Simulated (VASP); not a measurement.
Output of a VASP run:

OSZICAR:
```
       N       E                     dE             d eps       ncg     rms          rms(c)
DAV:   1     0.787467636017E+02    0.78747E+02   -0.83058E+03  1848   0.133E+03
DAV:   2    -0.227344129120E+02   -0.10148E+03   -0.97484E+02  2098   0.323E+02
DAV:   3    -0.258556301864E+02   -0.31212E+01   -0.30511E+01  2347   0.507E+01
DAV:   4    -0.259009504948E+02   -0.45320E-01   -0.45030E-01  2132   0.576E+00
DAV:   5    -0.259018595288E+02   -0.90903E-03   -0.90799E-03  2396   0.591E-01    0.250E+01
DAV:   6    -0.225415483093E+02    0.33603E+01   -0.16434E+01  2013   0.319E+01    0.968E+00
DAV:   7    -0.224866363736E+02    0.54912E-01   -0.33575E-01  2040   0.520E+00    0.595E+00
DAV:   8    -0.224633007821E+02    0.23336E-01   -0.66507E-02  1994   0.250E+00    0.415E-01
DAV:   9    -0.224620156496E+02    0.12851E-02   -0.11251E-02  2097   0.689E-01    0.206E-01
DAV:  10    -0.224617853270E+02    0.23032E-03   -0.17039E-03  2069   0.379E-01    0.290E-02
DAV:  11    -0.224617725559E+02    0.12771E-04   -0.59849E-05  2178   0.836E-02    0.176E-02
DAV:  12    -0.224617705598E+02    0.19960E-05   -0.66908E-06  2147   0.275E-02    0.783E-03
DAV:  13    -0.224617703057E+02    0.25415E-06   -0.25376E-07   990   0.642E-03
   1 F= -.22461770E+02 E0= -.22193365E+02  d E =-.536810E+00
```

File OUTCAR:
```
------------------------ aborting loop because EDIFF is reached ----------------------------------------
  FORCE on cell =-STRESS in cart. coord.  units (eV):
  Direction    XX          YY          ZZ          XY          YZ          ZX
  --------------------------------------------------------------------------------------
  Total        0.8870996      0.8870996      0.8870996      0.0000000      0.0000000      0.0000000
  in kB       64.0823421     64.0823421     64.0823421      0.0000000      0.0000000      0.0000000
  external PRESSURE =      64.0823421 kB  Pullay stress =       0.0000000 kB
  volume of cell :       22.18
      direct lattice vectors                 reciprocal lattice vectors
     0.000000000  2.230000000  2.230000000    -0.224215247  0.224215247  0.224215247
     2.230000000  0.000000000  2.230000000     0.224215247 -0.224215247  0.224215247
     2.230000000  2.230000000  0.000000000     0.224215247  0.224215247 -0.224215247
  FREE ENERGIE OF THE ION-ELECTRON SYSTEM (eV)
  ---------------------------------------------------
  free  energy   TOTEN  =       -22.4617703057 eV

  energy  without entropy=      -21.9249598605  energy(sigma->0) =      -22.19336508
```
(Selected blocks of OUTCAR.)

File POSCAR:
```
TaC
1
    0.0000000000     2.2300000000     2.2300000000
    2.2300000000     0.0000000000     2.2300000000
    2.2300000000     2.2300000000     0.0000000000
Ta C
1 1
Direct
  0.0000000000   0.0000000000   0.0000000000
  0.5000000000   0.5000000000   0.5000000000
```

Q: Reconstruct the remaining input files.

A: One answer among several that fit: the input of the run itself, PBE GGA, plane waves, VASP's PBE PAW potentials (set 64).

**INCAR**
```
# general
SYSTEM  = TaC
PREC    = Accurate
ENCUT   = 520
LREAL   = .False.
LASPH   = .True.

# electronic loop
EDIFF   = 1E-6
NELM    = 100
ALGO    = Normal
LMAXMIX = 6

# smearing
ISMEAR  = -1
SIGMA   = 0.5

# functional
GGA     = PE

# ions
ISIF    = 2

# output
LWAVE   = .False.
LCHARG  = .False.
```

### KPOINTS
```
Automatic mesh
0
Gamma
13 13 13
0 0 0
```

POTCAR, in this order: Ta_pv C (PBE.64 set). Program: vasp_std.

The compound is TaC in the rock salt structure. The cell was not relaxed at this level. The run is one of a series of settings (ISMEAR = -1, SIGMA = 0.5 against the base run), some of them coarse on purpose. The electron count is odd and the run is not spin-polarised, which forces a metal. VASP warned that the highest band is occupied, so more bands are needed.
